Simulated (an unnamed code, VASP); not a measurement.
# Cross-check of HfTeS between VASP and the unnamed code, part 2 of 2

One calculation is typed for both programs; each brings its own data sets. How far apart do they land? The cell is taken from a series of runs on this material, whose earlier steps may have relaxed, scaled, displaced or heated it; both programs get it as it stands.

VASP 6.6.1 and the unnamed code.

So far: The structure; VASP: zone-centre phonons, PBEsol.

## Step 3: unnamed code: zone-centre phonons, PBEsol

Level of this step: the unnamed code beside VASP: Kohn-Sham DFT, plane waves, PBEsol (unnamed code).

The unnamed code runs on its PAW soft_1 files.

The same cell, functional, mesh and smearing now go to the unnamed code, which takes its cutoff from its data sets.

File input.yaml:

```yaml
crystal:
  lattice:
    - [3.6223656771, 0.0, 0.0]
    - [-1.8111828386, 3.2340831941, 0.0]
    - [0.0, 0.0, 30.0]
  atoms:
    - { symbol: Hf, position: [0.0006882009, 0.0013764018, 0.338882216] }
    - { symbol: S, position: [0.3301779074, 0.6603558148, 0.3832387693] }
    - { symbol: Te, position: [0.6691338917, 0.3382677833, 0.2745456813] }
  periodic: [true, true, false]
kpoints:
  mp_grid: { grid: [15, 15, 1] }
hamiltonian:
  xc: pbesol
  pseudopotentials: { kind: paw, paw: { folder: soft_1 }, xc_functional: pbe }
scf:
  occupations: { method: methfessel_paxton, width: 0.2 }
output:
  eigenvalues: true
phonons:
  method: dfpt
```

On the command line:

```sh
dft run input.yaml --threads 8 --pin off --max-ram 16384MiB --backend cpu --events-out ev --progress --plain --runs-dir out
```

Numbers of over 12 decimals in the logs are rounded to 6 here.

Output:

```text
zone centre: on kpoints.mp_grid the ground state, and the responses unless they are solved on pairs of k-points, stand on 64 of the mesh's 225 k-points, reduced under 2 symmetry operations, with k and −k counted as one. Each operation leaves every solved displacement unchanged or reverses it
Engine: dft, aarch64-unknown-linux-gnu
Pseudopotentials: kind: paw
Pseudopotential: Hf, paw, valence charge 26, recommended cutoff 420 eV (normal), soft_1/Hf.paw
Pseudopotential: S, paw, valence charge 6, recommended cutoff 420 eV (normal), soft_1/S.paw
Pseudopotential: Te, paw, valence charge 16, recommended cutoff 420 eV (normal), soft_1/Te.paw
Functional definition: PBEsol
  exchange = pbesol_x
  correlation = pbesol_c
Crystal: 3 atoms, lattice volume = 351.451 Å³
Basis set: ecut = 420 eV, 6869 PW (Γ), exchange–correlation on 50×50×432 points (8 copies of the dense FFT grid, shifted against one another)
Bands: 29, of which v1, the nominal top of the filled ones, is band 24 counted from 1 (23 counted from 0)
Symmetry: 2 space group operations
k-points: 64 of 225 (time reversal used)
Non-local potential: Hf, projectors of the file, l = 0: 3, l = 1: 2, l = 2: 2, l = 3: 3
Non-local potential: S, projectors of the file, l = 0: 2, l = 1: 2, l = 2: 1
Non-local potential: Te, projectors of the file, l = 0: 2, l = 1: 2, l = 2: 2, l = 3: 1
PAW form: soft (Blöchl's): semilocal exchange-correlation on the pseudo side does not see the compensation charge
PAW frozen core: Hf, regenerated for the run's functional, and the local potential with it (the file was generated under x = pbe(κ = 0.804, μ = 0.219515), c = pbe(β = 0.066725))
PAW frozen core: S, regenerated for the run's functional, and the local potential with it (the file was generated under x = pbe(κ = 0.804, μ = 0.219515), c = pbe(β = 0.066725))
PAW frozen core: Te, regenerated for the run's functional, and the local potential with it (the file was generated under x = pbe(κ = 0.804, μ = 0.219515), c = pbe(β = 0.066725))
PAW one-centre angular grid: Hf, 590 points (default); XC on 64 Gauss nodes
PAW one-centre angular grid: S, 110 points (default); XC on 64 Gauss nodes
PAW one-centre angular grid: Te, 590 points (default); XC on 64 Gauss nodes
Initial density: superposition of atomic densities (neutral atoms: chi_scale 0, normalization atom)
Initial wavefunctions: pseudopotential atomic-orbital guess
Functional: x = pbesol(κ = 0.804, μ = 0.123457), c = pbesol(β = 0.046)
SCF iter   1: F=—  HF=-23389.288121 eV  |F-HF|=—  |Δ(HF+E_count)|=         —  Δρ=1.74e-2  dr2=1.68e0  ethr=3.10e-3  ⟨swp⟩=13.5  Hψ=13083  notcnv=0
preconditioner: auto → LDOS  [metal: Δε(μ)=0.025 eV  Ē_g=11.394 eV  σ=0.200 eV  W_gap=0.10  n_scr=24 (ndim 8)  ℏωp=10.8 eV  f_vac=0.759  D(μ)=0.65/eV (n_scr^D=4)  β→1.0]
SCF iter   2: F=—  HF=-23389.342664 eV  |F-HF|=—  |Δ(HF+E_count)|=   5.45e-2  S|Δr|=    0.00e0  Δρ=1.49e-2  dr2=2.41e0  ethr=3.10e-3  ⟨swp⟩=4.4  Hψ=5027  notcnv=0  defer=13
SCF iter   3: F=—  HF=-23388.822336 eV  |F-HF|=—  |Δ(HF+E_count)|=   5.20e-1  S|Δr|=    0.00e0  Δρ=3.17e-3  dr2=3.09e-1  ethr=3.10e-3  ⟨swp⟩=4.1  Hψ=5254  notcnv=0  defer=8
SCF iter   4: F=—  HF=-23388.784953 eV  |F-HF|=—  |Δ(HF+E_count)|=   3.74e-2  S|Δr|=    0.00e0  Δρ=1.38e-3  dr2=8.49e-3  ethr=6.44e-4  ⟨swp⟩=2.9  Hψ=3384  notcnv=0  defer=7
SCF iter   5: F=—  HF=-23388.786980 eV  |F-HF|=—  |Δ(HF+E_count)|=   2.03e-3  S|Δr|=    0.00e0  Δρ=7.05e-4  dr2=1.34e-3  ethr=1.77e-5  ⟨swp⟩=3.0  Hψ=4254  notcnv=0  defer=7
SCF iter   6: F=—  HF=-23388.785887 eV  |F-HF|=—  |Δ(HF+E_count)|=   1.09e-3  S|Δr|=    0.00e0  Δρ=2.64e-4  dr2=2.91e-4  ethr=2.80e-6  ⟨swp⟩=2.7  Hψ=3735  notcnv=0  defer=7
SCF iter   7: F=—  HF=-23388.785846 eV  |F-HF|=—  |Δ(HF+E_count)|=   4.12e-5  S|Δr|=    0.00e0  Δρ=7.82e-5  dr2=4.64e-5  ethr=6.06e-7  ⟨swp⟩=3.0  Hψ=4068  notcnv=0  defer=7
SCF iter   8: F=—  HF=-23388.785847 eV  |F-HF|=—  |Δ(HF+E_count)|=   1.02e-6  S|Δr|=    0.00e0  Δρ=2.82e-5  dr2=2.68e-6  ethr=9.68e-8  ⟨swp⟩=3.4  Hψ=4032  notcnv=0  defer=7
SCF iter   9: F=—  HF=-23388.785927 eV  |F-HF|=—  |Δ(HF+E_count)|=   7.98e-5  S|Δr|=    0.00e0  Δρ=5.46e-6  dr2=1.35e-7  ethr=5.58e-9  ⟨swp⟩=3.1  Hψ=4306  notcnv=0  defer=7
SCF iter  10: F=—  HF=-23388.785927 eV  |F-HF|=—  |Δ(HF+E_count)|=   2.72e-7  S|Δr|=    0.00e0  Δρ=1.54e-6  dr2=6.58e-9  ethr=2.81e-10  ⟨swp⟩=3.1  Hψ=4106  notcnv=0  defer=7
SCF iter  11: F=—  HF=-23388.785927 eV  |F-HF|=—  |Δ(HF+E_count)|=   4.56e-8  S|Δr|=    0.00e0  Δρ=4.31e-7  dr2=4.87e-10  ethr=1.37e-11  ⟨swp⟩=3.8  Hψ=4672  notcnv=0  defer=7
SCF iter  12: F=—  HF=-23388.785927 eV  |F-HF|=—  |Δ(HF+E_count)|=   9.03e-9  S|Δr|=    0.00e0  Δρ=1.33e-7  dr2=4.57e-11  ethr=1.01e-12  ⟨swp⟩=2.8  Hψ=3738  notcnv=0  defer=7
SCF iter  13: F=-23388.785927 eV  HF=-23388.785927 eV  |F-HF|=1.49e-10  |Δ(HF+E_count)|=   2.55e-9  S|Δr|=    0.00e0  Δρ=2.76e-8  dr2=2.61e-12  ethr=1.00e-12  ⟨swp⟩=16.4  Hψ=15270  notcnv=0
SCF 1 converged in 13 iterations: F = -23388.785927 eV  dr2 = 2.61e-12
  greatest PAW one-centre occupation: 0.998 electrons in one spin orbital (limit 2), on the Hf atom at site 0 (counted from 0), in its partial waves of l = 3
DFPT response loops at Γ: preconditioner auto → none (partly filled bands, converged f_vac=0.767); β = 0.50; Broyden in place of MSR1
SCF converged after 13 iterations
Stability not checked: this state was not tested for a lower state beside it, because cold or Methfessel-Paxton smearing, or corrected tetrahedra, fill the levels in a way that the test cannot read (fill_not_monotonic; see scf.lower_state_search)
Free energy (F): -23388.785927 eV
Harris-Foulkes:  -23388.785927 eV  (|F-HF|=1.49e-10)
Internal energy: -23388.787218 eV  (E = F + TS)
E sigma→0 (E₀):  -23388.786250 eV
Entropy (-TS):   0.001291 eV (0.430 meV/atom)
Fermi energy:    -4.716248 eV
Step filling:    the computed levels leave a gap of 0.0440 eV = 0.2 smearing widths at the electron count; against every level under it full and every level over it empty, smearing changes F+E_penalty+E_count by +0.130 meV and its σ→0 estimate by -0.192 meV
--- Per-component energies (eV) ---
  E_band       = -1171.067357
  E_kinetic    = 686.372486
  E_local      = -117503.604683  (includes V_loc(G=0)·N_el)
  E_nonlocal   = 170.635904
  E_hartree    = 58191.970182
  E_xc         = -473.940200
  E_vxc        = -438.867002  (∫ρ·V_xc dr)
  E_paw        = -12763.275306  (= ΣΔE_a)
  E_vpaw       = -469.544453  (= ΣTr[D̂ρ^β])
  E_aug_tail   = 0.000180  (compensation charges beyond the density's cutoff)
  E_ewald      = 48301.366401
  E_core_change = 1.687817  (= ΣΔE_core)
  E_smearing   = 0.001291  (= −TS)
  E_closure    = 0.000000  (closes the sum)
  Σ components = -23388.785927   (vs F -23388.785927, Δ=0.00e0)
--- Band table (eV; the first three rows and the last of 64) ---
  k-point 0: bands = [... 20 lower, -8.1877, -7.0174, -4.3697, -4.1152, -3.9471, -3.6775, -3.3058, -1.2089, ... 1 higher]
  k-point 1: bands = [... 20 lower, -8.1716, -6.9034, -4.9978, -4.4205, -3.8296, -3.3536, -3.0971, -1.0805, ... 1 higher]
  k-point 2: bands = [... 20 lower, -8.1310, -6.7325, -5.9349, -4.8133, -3.9537, -2.9182, -2.8229, -1.1599, ... 1 higher]
  k-point 63: bands = [... 20 lower, -8.6005, -8.0903, -7.1830, -6.7836, -3.8348, -2.8878, -1.5308, -0.9889, ... 1 higher]
--- Phonons (Γ-DFPT): 9 representative perturbations + reference, on 64 of 225 k-points (Σ response iterations 42) ---
  k mesh reduced under 2 symmetry operations, with k and −k counted as one. Each operation leaves every solved displacement unchanged or reverses it
  ASR residual: 4.012e-5 → 0.000e0 eV/Å²; symmetrization residual: 1.489e-5 eV/Å²
  ASR residual per site (eV/Å²): 4.01e-5 1.68e-5 2.54e-5
  Γ frequencies (cm⁻¹): 0.00 0.00 0.00 90.18 90.74 180.14 233.19 234.37 304.16
  non-analytic LO–TO correction: not included (Born effective charges unavailable; polar crystals: no LO–TO splitting at Γ)
```

It took 2.2 min on 8 threads of Arm Neoverse V1, shared host; peak memory 2.5 GiB.

The column dr2 measures how far the density is from self-consistency, as an energy; F and HF (Harris–Foulkes) agree once it is small.

## Step 4: Comparison

Known differences besides the potentials themselves: the unnamed code cuts the interaction across the vacuum, VASP repeats the sheet without a dipole correction; the data sets hold 48 valence electrons in the unnamed code (on its PAW soft_1 files) and 22 in VASP; the cutoff is 420 eV in the unnamed code and 500 eV in VASP; the unnamed code makes its cores anew for this functional, VASP keeps those of its PBE data sets. Total energies have different zeros and are not compared.

The two programs side by side:

| quantity | unnamed code | VASP | difference |
| --- | --- | --- | --- |
| optical mode 1 (cm⁻¹) | 90.2 | 89.9 | +0.33 % |
| optical mode 2 (cm⁻¹) | 90.7 | 90.5 | +0.24 % |
| optical mode 3 (cm⁻¹) | 180.1 | 180.4 | -0.16 % |
| optical mode 4 (cm⁻¹) | 233.2 | 233.1 | +0.06 % |
| optical mode 5 (cm⁻¹) | 234.4 | 234.3 | +0.02 % |
| optical mode 6 (cm⁻¹) | 304.2 | 304.9 | -0.24 % |

Modes are paired by rising frequency, not by their patterns, so a pair may set unlike modes beside each other; they are those without the splitting of longitudinal modes. Where the cell holds vacuum, a pressure given here is an average over it and none of the material.

## Step 5: What came out

| Item | Value |
| --- | --- |
| r.m.s. difference of the optical zone-centre modes, each program's sorted by frequency (zone-centre phonons, PBEsol) | 0.36 cm⁻¹ |

What this shows: The r.m.s. difference of the optical zone-centre modes, each program's sorted by frequency is 0.36 cm⁻¹ (zone-centre phonons, PBEsol). The data sets hold unlike numbers of valence electrons (48 in the unnamed code and 22 in VASP), so part of the differences may come from the potentials. How closely two codes agree says nothing of how well the functional describes the real material.

[Lines on the potential files, build, host, timing and source positions are cut from VASP's logs without a mark.]

[Logs are printed without paths, hosts, clocks, repeated set-up lines and the standing remarks that a program may print on its own settings, such as how far it seeks lower states.]

[Hosts, paths, dates, database ids (printed as entryN), source tags and the programs' standing remarks are cut or masked in the printed files.]

[VASP runs that did not converge can be left out without a line of their own.]
